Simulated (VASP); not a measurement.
A convergence study with VASP on Fe3Ge (space group P4mm): a few settings are varied, all else stays as given below, so the limit is that of these other settings. The cell's lengths are 1 % over those of the tabulated start and one atom is moved, so it is off equilibrium.

```
Fe3Ge
1.0
    3.69711     0.00000     0.00000
    0.00000     3.69711     0.00000
    0.00000     0.00000     3.69711
Fe Ge
3 1
Cartesian
  0.00000   1.84855   1.84855
  1.84855   0.00000   1.84855
  1.84855   1.84855   0.00000
  0.06060   0.00000   0.00000
```

These are PBEsol GGA, VASP's PBE PAW potentials (set 64) (plane waves; VASP) values and carry that method's errors. The last row used: 900 eV cut-off, 7×7×7 Γ-centred mesh, first-order Methfessel-Paxton smearing of 0.10 eV, potentials Fe Ge_h.

Energies of different potentials or hybrids have different zeros.

```
setting                         E (eV/atom)  pressure (GPa)  largest force (eV/Å)  moment (μB)  plane waves
------------------------------  -----------  --------------  --------------------  -----------  -----------
ENCUT = 300, POTCAR Fe Ge_d         -8.0001          -16.05                 0.397        6.539          619
ENCUT = 400, POTCAR Fe Ge_d               ?               ?                 0.397        6.537          939
ENCUT = 520, POTCAR Fe Ge_d         -7.9951          -15.30                 0.397        6.537         1376
ENCUT = 700, POTCAR Fe Ge_d         -7.9948          -15.32                 0.397        6.536         2158
ENCUT = 900, POTCAR Fe Ge_d         -7.9948          -15.29                 0.398        6.536         3116
ENCUT = 300, POTCAR Fe_pv Ge_d      -8.0097          -18.21                 0.395        6.521          619
ENCUT = 400, POTCAR Fe_pv Ge_d      -8.0102          -16.66                 0.396        6.533          939
ENCUT = 520, POTCAR Fe_pv Ge_d      -8.0095          -15.47                 0.395        6.532         1376
ENCUT = 700, POTCAR Fe_pv Ge_d      -8.0098          -15.52                 0.395        6.531         2158
ENCUT = 900, POTCAR Fe_pv Ge_d      -8.0103          -15.36                 0.396        6.532         3116
ENCUT = 300, POTCAR Fe_sv Ge_d            ?               ?                     ?            ?          619
ENCUT = 400, POTCAR Fe_sv Ge_d      -8.0635          -22.18                 0.396        6.537          939
ENCUT = 700, POTCAR Fe_sv Ge_d      -8.0702          -16.18                 0.395        6.541         2158
ENCUT = 900, POTCAR Fe_sv Ge_d      -8.0704          -15.97                 0.396        6.541         3116
ENCUT = 300, POTCAR Fe Ge           -7.9925          -15.07                 0.402        6.519          619
ENCUT = 400, POTCAR Fe Ge           -7.9876          -15.30                 0.402        6.518          939
ENCUT = 520, POTCAR Fe Ge           -7.9873          -14.93                 0.402        6.518         1376
ENCUT = 700, POTCAR Fe Ge           -7.9870          -14.96                 0.402        6.518         2158
ENCUT = 900, POTCAR Fe Ge           -7.9870          -14.95                 0.401        6.518         3116
ENCUT = 300, POTCAR Fe Ge_h         -7.8584          -55.08                 0.420        6.535          619
ENCUT = 400, POTCAR Fe Ge_h         -7.9900          -16.64                 0.402        6.537          939
ENCUT = 520, POTCAR Fe Ge_h         -7.9909          -15.46                 0.399        6.537         1376
ENCUT = 700, POTCAR Fe Ge_h         -7.9908          -15.21                 0.398        6.535         2158
ENCUT = 900, POTCAR Fe Ge_h         -7.9908          -15.21                 0.400        6.535         3116
```

**Question.** What belongs in the gaps?

**Answer.** 
- ENCUT = 400, POTCAR Fe Ge_d, E (eV/atom): -7.9954
- ENCUT = 400, POTCAR Fe Ge_d, pressure (GPa): -15.81
- ENCUT = 300, POTCAR Fe_sv Ge_d, E (eV/atom): -7.0115
- ENCUT = 300, POTCAR Fe_sv Ge_d, pressure (GPa): -269.03
- ENCUT = 300, POTCAR Fe_sv Ge_d, largest force (eV/Å): 0.379
- ENCUT = 300, POTCAR Fe_sv Ge_d, moment (μB): 6.414

The structure comes from a computed database's Fe3Ge entry; how it stands against other phases isn't given here. The cell was not relaxed at this level.
